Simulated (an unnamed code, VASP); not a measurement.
**FeCo (CoFe strained to the junction's net): VASP beside the unnamed code**

One calculation is typed for both programs; each brings its own data sets. How far apart do they land? The cell is generated by rule, not measured, and may not be a known phase. The structure shown is the end of the unnamed-code relaxation below.

Main program and level: unnamed code; plane waves, with VASP 6.6.1 beside it; PBE.

The structure was built from a prototype and need not be the compound's stable phase.

## 1. Starting point

Symmetry: Pm-3m, No. 221, cubic system. Conventional cell: a = 2.843 Å, b = 2.843 Å, c = 2.843 Å, α = 90.00°, β = 90.00°, γ = 90.00°. Co has 8 Fe at 2.46 Å nearest. Fe has 8 Co at 2.46 Å nearest. Farther neighbours are not listed. That group holds within 0.01 Å; judged at 0.001 Å it is P4/mmm (No. 123).

## 2. The unnamed code: relaxation, PBE

The unnamed code runs on its default PAW (the set named soft_2) files.

This run makes the geometry at which the two programs are then compared.

File input.yaml:

```yaml
crystal:
  lattice:
    - [2.84, 0.0, 0.0]
    - [0.0, 2.84, 0.0]
    - [0.0, 0.0, 2.84]
  atoms:
    - { symbol: Co, position: [0.0, 0.0, 0.0], spin: 1.7 }
    - { symbol: Fe, position: [0.5, 0.5, 0.5], spin: 2.4 }
magnetization:
  spin_polarized: true
kpoints:
  mp_grid: { grid: [12, 12, 11] }
scf:
  occupations: { method: fermi_dirac, width: 0.1 }
  max_iter: 150
hamiltonian:
  xc: pbe
relax:
  f_tol: 0.01
  max_steps: 40
  cell: { fix: [a, b, angles] }
```

Launch:

```console
> dft run input.yaml --threads 4 --pin off --max-ram 10240MiB --backend cpu --events-out ev --progress --plain --runs-dir out
```

Numbers of over 12 decimals in the logs are rounded to 6 here.

Output:

```text
Warning: crystal.symmetry: narrowed to the stabiliser of the fixed cell quantities (relax.cell.fix) — unitary ops 48 → 16. The narrowing is safe, since a smaller group never makes results wrong: the run goes on under it, on as many k-points as the starting group would need, or more. Excluded: 32 operations that would move a fixed cell quantity at a test strain (relax.cell.fix fixes a, b, alpha, beta, gamma). The cell can leave their symmetry as it relaxes.
Engine: dft, aarch64-unknown-linux-gnu
Pseudopotentials: kind: paw
Pseudopotential: Co, paw, valence charge 17, recommended cutoff 420 eV (normal), Co.paw
Pseudopotential: Fe, paw, valence charge 16, recommended cutoff 420 eV (normal), Fe.paw
Functional definition: PBE
  parameter kappa = 0.804
  parameter beta = 0.066725
  exchange = pbe_x(kappa = kappa, mu = beta*pi^2/3)
  correlation = pbe_c(beta = beta)
Crystal: 2 atoms, lattice volume = 22.906 Å³
Basis set: ecut = 420 eV, 461 PW (Γ), exchange–correlation on 40×40×40 points (8 copies of the dense FFT grid, shifted against one another)
Bands: 23, of which v1, the nominal top of the filled ones, is band 17 counted from 1 (16 counted from 0)
Symmetry: 16 space group operations
k-points: 168 of 1584
Non-local potential: Co, projectors of the file, l = 0: 3, l = 1: 2, l = 2: 3, l = 3: 1
Non-local potential: Fe, projectors of the file, l = 0: 3, l = 1: 2, l = 2: 3, l = 3: 1
PAW form: soft (Blöchl's): semilocal exchange-correlation on the pseudo side does not see the compensation charge
PAW one-centre angular grid: Co, 590 points (default); XC on 64 Gauss nodes
PAW one-centre angular grid: Fe, 590 points (default); XC on 64 Gauss nodes
Initial density: superposition of atomic densities (chi_scale 0.1, normalization cell)
Starting moments: Σ|m| = 4.1 μB on 2 of 2 sites
Initial wavefunctions: pseudopotential atomic-orbital guess
Functional: x = pbe(κ = 0.804, μ = 0.219515), c = pbe(β = 0.066725)
SCF iter   1: F=—  HF=-9606.284250 eV  |F-HF|=—  |Δ(HF+E_count)|=         —  Δρ=1.09e-1 (↑1.97e-2 ↓1.09e-1)  dr2=2.16e0  dr2_m=4.93e-1  M=4.237 μB ∫|m|=4.296 μB  β_m=0.30  ethr=3.10e-3  ⟨swp⟩=4.5  Hψ=27970  notcnv=0
Mixer restart at iter 1: flushing history
preconditioner: auto → none  [metal: Δε(μ)=0.001 eV  Ē_g=8.487 eV  σ=0.100 eV  W_gap=0.00  n_scr=6 (ndim 8)  ℏωp=32.0 eV  f_vac=0.000  D(μ)=2.28/eV (n_scr^D=26)  sad-step TF]
SCF iter   2: F=—  HF=-9605.646477 eV  |F-HF|=—  |Δ(HF+E_count)|=   6.38e-1  Δρ=6.29e-2 (↑3.13e-2 ↓6.29e-2)  dr2=2.19e-1  dr2_m=4.45e-1  M=4.349 μB ∫|m|=4.439 μB  β_m=0.44  ethr=3.10e-3  ⟨swp⟩=2.5  Hψ=14114  notcnv=0  defer=37
SCF iter   3: F=—  HF=-9606.422659 eV  |F-HF|=—  |Δ(HF+E_count)|=         —  Δρ=4.46e-2 (↑4.46e-2 ↓4.28e-2)  dr2=4.80e-2  dr2_m=3.81e-1  M=4.587 μB ∫|m|=4.757 μB  β_m=0.44  ethr=6.65e-4  ⟨swp⟩=2.2  Hψ=12508  notcnv=0  defer=37
Mixer restart at iter 3: flushing history
SCF iter   4: F=—  HF=-9606.607183 eV  |F-HF|=—  |Δ(HF+E_count)|=   1.85e-1  Δρ=3.13e-2 (↑3.00e-2 ↓3.13e-2)  dr2=1.92e-1  dr2_m=1.34e-1  M=4.560 μB ∫|m|=4.757 μB  β_m=0.59  ethr=1.45e-4  ⟨swp⟩=2.2  Hψ=15474  notcnv=0  defer=38
SCF iter   5: F=—  HF=-9606.804254 eV  |F-HF|=—  |Δ(HF+E_count)|=   1.97e-1  Δρ=3.28e-2 (↑2.74e-2 ↓3.28e-2)  dr2=5.20e-1  dr2_m=3.00e-2  M=4.533 μB ∫|m|=4.766 μB  β_m=0.49  ethr=1.45e-4  ⟨swp⟩=3.0  Hψ=17365  notcnv=0  defer=42
SCF iter   6: F=—  HF=-9606.789416 eV  |F-HF|=—  |Δ(HF+E_count)|=   1.48e-2  Δρ=5.89e-3 (↑1.94e-3 ↓5.89e-3)  dr2=9.40e-3  dr2_m=1.42e-3  M=4.516 μB ∫|m|=4.768 μB  β_m=0.55  ethr=1.45e-4  ⟨swp⟩=2.2  Hψ=17200  notcnv=0  defer=41
SCF iter   7: F=—  HF=-9606.791212 eV  |F-HF|=—  |Δ(HF+E_count)|=   1.80e-3  Δρ=3.81e-3 (↑3.78e-3 ↓3.81e-3)  dr2=6.94e-3  dr2_m=5.12e-4  M=4.511 μB ∫|m|=4.770 μB  β_m=0.47  ethr=2.85e-5  ⟨swp⟩=2.3  Hψ=13764  notcnv=0  defer=41
SCF iter   8: F=—  HF=-9606.791278 eV  |F-HF|=—  |Δ(HF+E_count)|=   6.56e-5  Δρ=4.13e-4 (↑2.22e-4 ↓4.13e-4)  dr2=1.30e-5  dr2_m=1.86e-5  M=4.508 μB ∫|m|=4.771 μB  β_m=0.73  ethr=2.10e-5  ⟨swp⟩=2.0  Hψ=10876  notcnv=0  defer=41
SCF iter   9: F=—  HF=-9606.791311 eV  |F-HF|=—  |Δ(HF+E_count)|=   3.30e-5  Δρ=2.23e-4 (↑1.36e-4 ↓2.23e-4)  dr2=3.14e-6  dr2_m=6.34e-6  M=4.507 μB ∫|m|=4.771 μB  β_m=0.87  ethr=3.94e-8  ⟨swp⟩=2.0  Hψ=13413  notcnv=0  defer=41
SCF iter  10: F=—  HF=-9606.791318 eV  |F-HF|=—  |Δ(HF+E_count)|=   7.10e-6  Δρ=8.88e-5 (↑8.88e-5 ↓5.24e-5)  dr2=1.56e-6  dr2_m=6.13e-7  M=4.506 μB ∫|m|=4.771 μB  β_m=0.79  ethr=9.53e-9  ⟨swp⟩=2.0  Hψ=12436  notcnv=0  defer=41
SCF iter  11: F=—  HF=-9606.791319 eV  |F-HF|=—  |Δ(HF+E_count)|=   7.72e-7  Δρ=1.08e-5 (↑1.08e-5 ↓1.01e-5)  dr2=5.39e-8  dr2_m=7.44e-9  M=4.506 μB ∫|m|=4.771 μB  β_m=0.90  ethr=4.73e-9  ⟨swp⟩=2.0  Hψ=10059  notcnv=0  defer=41
[...]
preconditioner: auto → none  [metal: Δε(μ)=0.002 eV  Ē_g=8.982 eV  σ=0.100 eV  W_gap=0.01  n_scr=0 (ndim 8)  ℏωp=32.0 eV  f_vac=0.000  D(μ)=1.31/eV (n_scr^D=18)]
SCF iter   2: F=—  HF=-9606.791418 eV  |F-HF|=—  |Δ(HF+E_count)|=   1.49e-6  Δρ=3.83e-4 (↑3.83e-4 ↓3.07e-4)  dr2=5.52e-5  dr2_m=6.23e-7  M=4.508 μB ∫|m|=4.774 μB  β_m=0.31  ethr=1.10e-7  ⟨swp⟩=2.0  Hψ=13728  notcnv=0
SCF iter   3: F=—  HF=-9606.791405 eV  |F-HF|=—  |Δ(HF+E_count)|=   1.31e-5  Δρ=8.83e-5 (↑4.22e-5 ↓8.83e-5)  dr2=4.23e-7  dr2_m=6.51e-7  M=4.508 μB ∫|m|=4.774 μB  β_m=0.59  ethr=1.10e-7  ⟨swp⟩=2.6  Hψ=13601  notcnv=0
SCF iter   4: F=—  HF=-9606.791413 eV  |F-HF|=—  |Δ(HF+E_count)|=   8.47e-6  Δρ=6.38e-5 (↑6.38e-5 ↓5.92e-5)  dr2=1.43e-6  dr2_m=2.64e-7  M=4.508 μB ∫|m|=4.774 μB  β_m=0.59  ethr=1.28e-9  ⟨swp⟩=2.0  Hψ=13542  notcnv=0
SCF iter   5: F=—  HF=-9606.791415 eV  |F-HF|=—  |Δ(HF+E_count)|=   1.54e-6  Δρ=3.79e-5 (↑1.89e-5 ↓3.79e-5)  dr2=3.66e-7  dr2_m=8.48e-8  M=4.509 μB ∫|m|=4.774 μB  β_m=0.72  ethr=1.28e-9  ⟨swp⟩=2.0  Hψ=13729  notcnv=0
SCF iter   6: F=—  HF=-9606.791416 eV  |F-HF|=—  |Δ(HF+E_count)|=   1.13e-6  Δρ=7.31e-6 (↑7.01e-6 ↓7.31e-6)  dr2=1.09e-8  dr2_m=7.76e-9  M=4.509 μB ∫|m|=4.775 μB  β_m=0.82  ethr=1.11e-9  ⟨swp⟩=2.0  Hψ=12064  notcnv=0
SCF iter   7: F=-9606.791416 eV  HF=-9606.791416 eV  |F-HF|=1.27e-7  |Δ(HF+E_count)|=   3.31e-8  Δρ=2.25e-5 (↑6.36e-6 ↓2.25e-5)  dr2=1.44e-7  dr2_m=1.74e-8  M=4.509 μB ∫|m|=4.775 μB  ethr=3.31e-11  ⟨swp⟩=1.1  Hψ=22620  notcnv=0
SCF 2 converged in 7 iterations: F = -9606.791416 eV  dr2 = 1.44e-7
relax step   2: F+E_penalty+E_count = -9606.79141601 eV  Δ(F+E_penalty+E_count) = -9.715e-5 eV  max|allowed force component| = 3.251e-28 eV/Å  Δτ_max = 0.0000 Å  P = +0.670 GPa  Ω = 22.943 Å³  energy of the carried Pulay correction = -3.306e-5 eV  fix = [a, b, alpha, beta, gamma]  reactions: a +0.822, b +0.822 GPa  (7 SCF iters, dr2 threshold 2.00e-7 eV, accepted)
[...]
relax step   3: F+E_penalty+E_count = -9606.79142365 eV  Δ(F+E_penalty+E_count) = -7.638e-6 eV  max|allowed force component| = 2.958e-30 eV/Å  Δτ_max = 0.0000 Å  P = +0.399 GPa  Ω = 22.975 Å³  energy of the carried Pulay correction = -6.239e-5 eV  fix = [a, b, alpha, beta, gamma]  reactions: a +0.597, b +0.597 GPa  (7 SCF iters, dr2 threshold 2.00e-7 eV, accepted)
[...]
relax step   4: F+E_penalty+E_count = -9606.79148697 eV  Δ(F+E_penalty+E_count) = -6.332e-5 eV  max|allowed force component| = 3.215e-29 eV/Å  Δτ_max = 0.0000 Å  P = +0.400 GPa  Ω = 22.975 Å³  fix = [a, b, alpha, beta, gamma]  reactions: a +0.598, b +0.598 GPa  stress off target by 5.32e-3 GPa on what of the cell is left free  SCF on the basis re-selected at this cell (its energy is not comparable with the rows above)  (9 SCF iters)
basis re-selected at this cell: Δ(F+E_penalty+E_count) = -6.332e-5 eV, ΔP = +0.002 GPa vs the last step (what re-selecting the basis moved, of the pressure what is left beyond the Pulay correction that the steps carried, after the strain that the cell walked since its last selection, with what the two solves' SCF thresholds leave and, on support functions, any second-order correction that the steps lacked; it is no m [...]
SCF converged after 9 iterations
Magnetization: 4.5113 μB (18.7557 up, 14.2443 down)
Absolute magnetization: 4.7784 μB (∫|ρ↑−ρ↓|, with the PAW one-centre terms)
Spin contamination: 0.0819 ħ² per cell (⟨S²⟩ above its minimum at these occupations)
Per-site moments (μB) at R_I (Å): [(1.822572, 1.015568), (2.793640, 1.015568)]
Free energy (F): -9606.791487 eV
Harris-Foulkes:  -9606.791487 eV  (|F-HF|=1.64e-11)
Internal energy: -9606.746661 eV  (E = F + TS)
E sigma→0 (E₀):  -9606.769074 eV
Entropy (-TS):   -0.044825 eV (-22.413 meV/atom)
Fermi energy:    18.366822 eV
--- Per-component energies (eV) ---
  E_band       = -479.364838
  E_kinetic    = 800.899841
  E_local      = -4994.815721  (includes V_loc(G=0)·N_el)
  E_nonlocal   = 674.634870
  E_hartree    = 2092.129199
  E_xc         = -276.124624
  E_vxc        = -355.935787  (∫ρ·V_xc dr)
  E_paw        = -2882.370445  (= ΣΔE_a)
  E_vpaw       = -788.407080  (= ΣTr[D̂ρ^β])
  E_aug_tail   = 0.000700  (compensation charges beyond the density's cutoff)
  E_ewald      = -5021.100482
  E_smearing   = -0.044825  (= −TS)
  E_closure    = -0.000000  (closes the sum)
  Σ components = -9606.791487   (vs F -9606.791487, Δ=0.00e0)
--- Forces (eV/Å), atoms counted from 1 ---
  atom   1  Co    -0.00000000    -0.00000000     0.00000000
  atom   2  Fe     0.00000000    -0.00000000     0.00000000
  max |Σ_I F_I| component: 6.19e-29 eV/Å
--- Stress (GPa, compression-positive) ---
        0.597737       0.000000       0.000000
        0.000000       0.597737       0.000000
        0.000000       0.000000       0.005318
  P = ⅓ Tr σ = 0.4003 GPa (4.003 kbar)
--- Relaxed structure (3 steps of the walk, 3 accepted, 1 SCFs on fresh bases) ---
  F+E_penalty+E_count = -9606.79148697 eV   max|allowed force component| = 3.215e-29 eV/Å   (the final SCF, on the basis selected at the relaxed cell)
  cell:  # Å, volume = 22.9753 Å³
    - [2.84, 0.0, 0.0]
    - [0.0, 2.84, 0.0]
    - [0.0, 0.0, 2.848552]
  atoms:
    - { symbol: Co, position: [0, 0, 0.0] }
    - { symbol: Fe, position: [0.5, 0.5, 0.5] }
```

It took 14 s on 4 threads of Arm Neoverse V1, shared host; peak memory 0.45 GiB.

The column dr2 measures how far the density is from self-consistency, as an energy; F and HF (Harris–Foulkes) agree once it is small.

## 3. VASP: single point, PBE

The same cell, functional, mesh and smearing now go to VASP, with its own data sets.

Lines of VASP's logs that name or quote its potential files are left out.

File INCAR:

```
SYSTEM = FeCo
PREC = Accurate
ENCUT = 600
EDIFF = 1E-06
NELM = 200
ISMEAR = -1
SIGMA = 0.1
LREAL = .FALSE.
ALGO = Normal
GGA = PE
NBANDS = 18
ISPIN = 2
MAGMOM = 1.82 2.79
LASPH = .TRUE.
LMAXMIX = 4
LORBIT = 11
LWAVE = .FALSE.
LCHARG = .FALSE.
ISIF = 2
GGA_COMPAT = .FALSE.
KPAR = 2
```

File POSCAR:

```
FeCo
1.0
    2.8400000000      0.0000000000      0.0000000000
    0.0000000000      2.8400000000      0.0000000000
    0.0000000000      0.0000000000      2.8485518803
Co Fe
1 1
Direct
    0.0000000000      0.0000000000      0.0000000000
    0.5000000000      0.5000000000      0.5000000000
```

File KPOINTS:

```
Automatic mesh
0
Gamma
12 12 11
0 0 0
```

PAW data sets: Co and Fe (PBE family, release 64).

Launch:

```console
> mpirun -np 2 vasp_std
```

Output:

```text
[banner, memory and clock lines left out]
running    2 mpi-ranks, on    1 nodes
 distrk:  each k-point on    1 cores,    2 groups
 distr:  one band on    1 cores,    1 groups

 POSCAR found type information on POSCAR CoFe
 POSCAR found :  2 types and       2 ions
 LDA part: xc-table for (Slater+PW92), standard interpolation
 POSCAR, INCAR and KPOINTS ok, starting setup
 FFT: planning ... GRIDC
 FFT: planning ... GRID_SOFT
 FFT: planning ... GRID
 WAVECAR not read
 entering main loop
       N       E                     dE             d eps       ncg     rms          rms(c)
DAV:   1     0.874185085465E+02    0.87419E+02   -0.80033E+03 12528   0.131E+03
DAV:   2    -0.135169028055E+02   -0.10094E+03   -0.91300E+02 12168   0.231E+02
DAV:   3    -0.172066821003E+02   -0.36898E+01   -0.35709E+01 13180   0.577E+01
DAV:   4    -0.172619629419E+02   -0.55281E-01   -0.55225E-01 15414   0.586E+00
DAV:   5    -0.172632901732E+02   -0.13272E-02   -0.13271E-02 13610   0.808E-01    0.153E+01
DAV:   6    -0.156504896308E+02    0.16128E+01   -0.89845E+00 12936   0.593E+01    0.851E+00
DAV:   7    -0.154601931483E+02    0.19030E+00   -0.97653E-01 13866   0.184E+01    0.529E+00
DAV:   8    -0.154894652953E+02   -0.29272E-01   -0.30387E-01 17022   0.119E+01    0.411E+00
DAV:   9    -0.154491665322E+02    0.40299E-01   -0.36546E-01 15240   0.120E+01    0.241E+00
DAV:  10    -0.154265719454E+02    0.22595E-01   -0.44267E-02 18494   0.479E+00    0.436E-01
DAV:  11    -0.154271087876E+02   -0.53684E-03   -0.32295E-03 16078   0.565E-01    0.257E-01
DAV:  12    -0.154270303342E+02    0.78453E-04   -0.63809E-04 17738   0.468E-01    0.641E-02
DAV:  13    -0.154270301106E+02    0.22363E-06   -0.33636E-05 18476   0.612E-02    0.214E-02
DAV:  14    -0.154270315323E+02   -0.14217E-05   -0.52042E-06 11924   0.450E-02    0.425E-03
DAV:  15    -0.154270317528E+02   -0.22044E-06   -0.86802E-07  7044   0.156E-02
   1 F= -.15427032E+02 E0= -.15403583E+02  d E =-.468972E-01  mag=     4.4942
```

OUTCAR, selected parts (step 3):

```text
ion  position               nearest neighbor table
   1  0.000  0.000  0.000-   2 2.46   2 2.46   2 2.46   2 2.46   2 2.46   2 2.46   2 2.46   2 2.46

  LATTYP: Found a simple tetragonal cell.
 ALAT       =     2.8400000000
 C/A-ratio  =     1.0030112255

 Subroutine GETGRP returns: Found 16 space group operations
 (whereof 16 operations were pure point group operations)

The static configuration has the point symmetry D_4h.

 Found    168 irreducible k-points:

   k-points           NKPTS =    168   k-points in BZ     NKDIM =    168   number of bands    NBANDS=     18

   dimension x,y,z NGX =    24 NGY =   24 NGZ =   24
   dimension x,y,z NGXF=    48 NGYF=   48 NGZF=   48

   ENCUT  =  600.0 eV  44.10 Ry    6.64 a.u.   5.67  5.67  5.69*2*pi/ulx,y,z

   NELECT =      17.0000    total number of electrons

 k-points in reciprocal lattice and weights: Automatic mesh
   0.00000000  0.00000000  0.00000000       0.001
   0.08333333  0.00000000  0.00000000       0.003
   0.16666667  0.00000000  0.00000000       0.003
   0.25000000  0.00000000  0.00000000       0.003
   0.33333333  0.00000000  0.00000000       0.003
   0.41666667  0.00000000  0.00000000       0.003
   0.50000000  0.00000000  0.00000000       0.001
   0.08333333  0.08333333  0.00000000       0.003
   0.16666667  0.08333333  0.00000000       0.005
[...]
0.50000000  0.41666667  0.45454545       0.005
   0.50000000  0.50000000  0.45454545       0.001

 average (electrostatic) potential at core
       1 -80.7862       2 -41.6846

 E-fermi :   8.0832

 spin component 1
 k-point     1 :       0.0000    0.0000    0.0000
  band No.  band energies     occupation
    ...
      7       6.1019      1.00000
      8       6.1149      1.00000
      9       7.2135      0.99983
     10       7.2175      0.99983
     11       7.2175      0.99983
     12      17.1456      0.00000
     13      17.2610      0.00000
     14      17.2610      0.00000
     15      22.7782      0.00000
     16      22.8427      0.00000
    ...

 k-point     2 :       0.0833    0.0000    0.0000
  band No.  band energies     occupation
    ...
      7       6.0544      1.00000
      8       6.1285      1.00000
      9       7.1075      0.99994
     10       7.1101      0.99994
     11       7.1788      0.99988
     12      16.2295      0.00000
     13      17.4042      0.00000
     14      17.5184      0.00000
     15      22.8393      0.00000
     16      23.5733      0.00000
    ...

 k-point     3 :       0.1667    0.0000    0.0000
  band No.  band energies     occupation
    ...
      7       5.8874      1.00000
      8       6.1947      1.00000
      9       6.8261      1.00000
     10       6.8270      1.00000
     11       7.0656      0.99996
     12      14.2034      0.00000
     13      18.1397      0.00000
     14      18.2511      0.00000
     15      22.9827      0.00000
     16      24.5409      0.00000
    ...

 k-point     4 :       0.2500    0.0000    0.0000
  band No.  band energies     occupation
    ...
      7       5.6193      1.00000
      8       6.3030      1.00000
      9       6.4496      1.00000
     10       6.4545      1.00000
     11       6.8863      0.99999
     12      12.0666      0.00000
     13      19.2619      0.00000
     14      19.3705      0.00000
     15      23.2333      0.00000
     16      25.0973      0.00000
    ...

 k-point     5 :       0.3333    0.0000    0.0000
  band No.  band energies     occupation
    ...
      7       5.5467      1.00000
      8       6.0616      1.00000
      9       6.0700      1.00000
     10       6.4681      1.00000
     11       6.6543      1.00000
     12      10.1064      0.00000
     13      20.6789      0.00000
     14      20.7855      0.00000
     15      23.6092      0.00000
     16      25.5640      0.00000
    ...

 k-point     6 :       0.4167    0.0000    0.0000
  band No.  band energies     occupation
    ...
      7       5.7210      1.00000
      8       5.7323      1.00000
      9       5.8066      1.00000
     10       6.3874      1.00000
     11       6.7595      1.00000
     12       8.4983      0.01550
     13      22.3177      0.00000
     14      22.4234      0.00000
     15      24.1322      0.00000
     16      25.7893      0.00000
    ...

  Total        0.0000284      0.0000284     -0.0903988      0.0000000      0.0000000     -0.0000000
  in kB        0.0019796      0.0019796     -6.3039436      0.0000000      0.0000000     -0.0000000
  external PRESSURE =      -2.0999948 kB  Pullay stress =       0.0000000 kB

  energy-cutoff  :      600.00
  volume of cell :       22.98
      direct lattice vectors                 reciprocal lattice vectors
     2.840000000  0.000000000  0.000000000     0.352112676  0.000000000  0.000000000
     0.000000000  2.840000000  0.000000000     0.000000000  0.352112676  0.000000000
     0.000000000  0.000000000  2.848551880     0.000000000  0.000000000  0.351055569

 POSITION                                       TOTAL-FORCE (eV/Angst)
 -----------------------------------------------------------------------------------
      0.00000      0.00000      0.00000         0.000000      0.000000      0.000000
      1.42000      1.42000      1.42428         0.000000      0.000000      0.000000
 -----------------------------------------------------------------------------------
    total drift:                                0.000000      0.000000     -0.000000

  FREE ENERGIE OF THE ION-ELECTRON SYSTEM (eV)
  ---------------------------------------------------
  free  energy   TOTEN  =       -15.4270317528 eV

  energy  without entropy=      -15.3801345336  energy(sigma->0) =      -15.40358314

 total charge
# of ion       s       p       d       tot
------------------------------------------
    1        0.484   0.511   7.244   8.239
    2        0.473   0.527   6.156   7.156
--------------------------------------------------
tot          0.957   1.039  13.399  15.395

 magnetization (x)
# of ion       s       p       d       tot
------------------------------------------
    1       -0.011  -0.054   1.816   1.751
    2        0.000  -0.044   2.806   2.762
--------------------------------------------------
tot         -0.011  -0.098   4.622   4.513

[... 6 further parts left out ...]
```

The magnetic state follows from one typed start and may not be the lowest.

## 4. Differences

Known differences besides the potentials themselves: VASP starts from the moments at which the unnamed code ended; the data sets hold 33 valence electrons in the unnamed code (on its default PAW (the set named soft_2) files) and 17 in VASP; the cutoff is 420 eV in the unnamed code and 600 eV in VASP; the unnamed code's pressure holds a Pulay correction, VASP's none; site moments are counted in spheres of each program's own size. Total energies have different zeros and are not compared.

Both answers:

| quantity | unnamed code | VASP | difference |
| --- | --- | --- | --- |
| pressure (GPa) | 0.40 | -0.21 | +0.61 |
| total moment (μB) | 4.51 | 4.49 | +0.02 |
| moment on Fe2 (μB) | 2.79 | 2.76 | +0.03 |
| moment on Co1 (μB) | 1.82 | 1.75 | +0.07 |

## 5. Outcome

```json
{"difference in total moment (single point, PBE)": "0.017 μB", "difference in pressure (single point, PBE)": "0.61 GPa"}
```

**Reading.** The difference in pressure is 0.61 GPa (single point, PBE), within the 1 GPa picked in this series as the mark of a large difference. The data sets hold unlike numbers of valence electrons (33 in the unnamed code and 17 in VASP), so part of the differences may come from the potentials. How closely two codes agree says nothing of how well the functional describes the real material.

[Lines on the potential files, build, host, timing and source positions are cut from VASP's logs without a mark.]

[Logs are printed without paths, hosts, clocks, repeated set-up lines and the standing remarks that a program may print on its own settings, such as how far it seeks lower states.]

[Hosts, paths, dates, database ids (printed as entryN), source tags and the programs' standing remarks are cut or masked in the printed files.]

[VASP runs that did not converge can be left out without a line of their own.]
